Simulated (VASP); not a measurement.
Given:

```
CSi
1.0
    8.75833     0.00000     0.00000
    0.00000     8.75833     0.00000
    0.00000     0.00000     8.75833
Si C
31 31
Direct
  0.50000   0.00000   0.00000
  0.75000   0.25000   0.00000
  0.75000   0.00000   0.25000
  0.00000   0.00000   0.00000
  0.25000   0.25000   0.00000
  0.50000   0.50000   0.00000
  0.75000   0.75000   0.00000
  0.25000   0.00000   0.25000
  0.50028   0.25549   0.24733
  0.75262   0.49853   0.24981
  0.50000   0.00000   0.50000
  0.74492   0.25149   0.49526
  0.75000   0.00000   0.75000
  0.00000   0.50000   0.00000
  0.25000   0.75000   0.00000
  0.00000   0.25000   0.25000
  0.25496   0.49570   0.25378
  0.50335   0.75229   0.25007
  0.00000   0.00000   0.50000
  0.24450   0.25101   0.50220
  0.74581   0.74749   0.50173
  0.25000   0.00000   0.75000
  0.50267   0.24790   0.74653
  0.75117   0.49541   0.75555
  0.00000   0.75000   0.25000
  0.00000   0.50000   0.50000
  0.25185   0.74825   0.49740
  0.00000   0.25000   0.75000
  0.25178   0.50104   0.75452
  0.49865   0.74532   0.74511
  0.00000   0.75000   0.75000
  0.62500   0.12500   0.12500
  0.87500   0.37500   0.12500
  0.87500   0.12500   0.37500
  0.12500   0.12500   0.12500
  0.37500   0.37500   0.12500
  0.62500   0.62500   0.12500
  0.87500   0.87500   0.12500
  0.37500   0.12500   0.37500
  0.87500   0.62500   0.37500
  0.62500   0.12500   0.62500
  0.87500   0.37500   0.62500
  0.87500   0.12500   0.87500
  0.12500   0.62500   0.12500
  0.37500   0.87500   0.12500
  0.12500   0.37500   0.37500
  0.37400   0.62690   0.36971
  0.62500   0.87500   0.37500
  0.12500   0.12500   0.62500
  0.37341   0.37665   0.62191
  0.62331   0.62735   0.62905
  0.87500   0.87500   0.62500
  0.37500   0.12500   0.87500
  0.62500   0.37500   0.87500
  0.87500   0.62500   0.87500
  0.12500   0.87500   0.37500
  0.12500   0.62500   0.62500
  0.37500   0.87500   0.62500
  0.12500   0.37500   0.87500
  0.37500   0.62500   0.87500
  0.62500   0.87500   0.87500
  0.12500   0.87500   0.87500
```
Cell charge -2.

The numbers are results of PBE GGA, VASP's PBE PAW potentials (set 64) (plane waves; VASP), not measurements. Settings: PREC = Normal, LREAL = Auto, ISYM = 0, NELECT = 250.0, EDIFF = 1E-5, 400 eV cut-off, 1×1×1 Γ-centred mesh, Gaussian smearing of 0.050 eV, potentials Si C.

At this cut-off the stress carries a Pulay error, which pulls relaxed volumes low. The cell is charged, with a uniform compensating background. The supercell is sampled at Γ alone, which is coarse: total energies, pressure and levels can be off, energies of defects by several tenths of an eV.

Q: The ions are relaxed. What does this cell relax into?

A: 
```
CSi
1.0
    8.75833     0.00000     0.00000
    0.00000     8.75833     0.00000
    0.00000     0.00000     8.75833
Si C
31 31
Cartesian
  4.37171   8.75636   8.75441
  6.56411   2.19272   8.74621
  6.56413   8.74515   2.19381
  0.00382   8.75351   8.75296
  2.19453   2.18319   8.74766
  4.37874   4.37913   8.74851
  6.57542   6.56428   8.74585
  2.19301   8.74876   2.18276
  4.37902   2.17848   2.18206
  6.57872   4.37930   2.17873
  4.37738   8.74696   4.37964
  6.57465   2.18413   4.37392
  6.57374   8.75023   6.56287
  0.00264   4.38626   8.75578
  2.19442   6.56297   0.00132
  0.01243   2.19361   2.19335
  2.21193   4.40475   2.22324
  4.35441   6.54688   2.22216
  0.00106   8.75509   4.38587
  2.20986   2.22371   4.40544
  6.53247   6.54592   4.40670
  2.19476   8.75662   6.56208
  4.35260   2.22406   6.54579
  6.53426   4.40334   6.54747
  0.00710   6.56415   2.18421
  0.00971   4.37944   4.37994
  2.22709   6.53181   4.35894
  0.00893   2.18271   6.56377
  2.22462   4.36251   6.53307
  4.39525   6.53144   6.53448
  0.00077   6.56277   6.56180
  5.48482   1.09956   1.10085
  7.65786   3.27232   1.10007
  7.65738   1.10047   3.27192
  1.09608   1.09061   1.08949
  3.29195   3.28713   1.10770
  5.47072   5.46736   1.10446
  7.66681   7.66171   1.08969
  3.28915   1.10607   3.28937
  7.64874   5.46674   3.28965
  5.46861   1.10901   5.46468
  7.65073   3.28785   5.46623
  7.66701   1.09030   7.66142
  1.08396   5.46168   1.08248
  3.29608   7.67388   1.08018
  1.09687   3.28561   3.28531
  3.20682   5.55385   3.19696
  5.47223   7.66045   3.28597
  1.08491   1.07882   5.46203
  3.20221   3.20097   5.55416
  5.55683   5.55220   5.55742
  7.67631   7.67262   5.46191
  3.29583   1.08001   7.67048
  5.47213   3.28448   7.66169
  7.67965   5.46150   7.67079
  1.08130   7.67512   3.29278
  1.09608   5.47320   5.47046
  3.28550   7.66091   5.47202
  1.08211   3.29315   7.67595
  3.28440   5.47166   7.66547
  5.46416   7.67721   7.67426
  1.09456   7.66311   7.66338
```
Cell charge -2.

Q: How much energy does the relaxation gain?

A: The energy (σ→0) changes by -15.0 meV/atom, in 14 ionic steps.

| step | E(σ→0) (eV) | max force (eV/Å) | pressure (GPa) | volume (Å³) |
|---|---|---|---|---|
| 1 | -438.3307 | 2.335 | 3.22 | 671.84 |
| 2 | -439.0134 | 1.337 | 3.67 | 671.84 |
| 3 | -439.0932 | 0.803 | 3.45 | 671.84 |
| 4 | -439.2084 | 0.388 | 3.85 | 671.84 |
| 5 | -439.2109 | 0.308 | 3.79 | 671.84 |
| 6 | -439.2475 | 0.174 | 3.94 | 671.84 |
| 7 | -439.2475 | 0.180 | 3.95 | 671.84 |
| 8 | -439.2588 | 0.091 | 4.01 | 671.84 |
| 9 | -439.2588 | 0.092 | 4.01 | 671.84 |
| 10 | -439.2622 | 0.055 | 4.05 | 671.84 |
| 11 | -439.2622 | 0.059 | 4.05 | 671.84 |
| 12 | -439.2633 | 0.034 | 4.08 | 671.84 |
| 13 | -439.2633 | 0.035 | 4.08 | 671.84 |
| 14 | -439.2637 | 0.016 | 4.09 | 671.84 |

The cell is a supercell with a defect, built from SiC (zinc blende): vac_Si-vac_C, charge -2. The run is not spin-polarised, so no state with unpaired spins was tried.
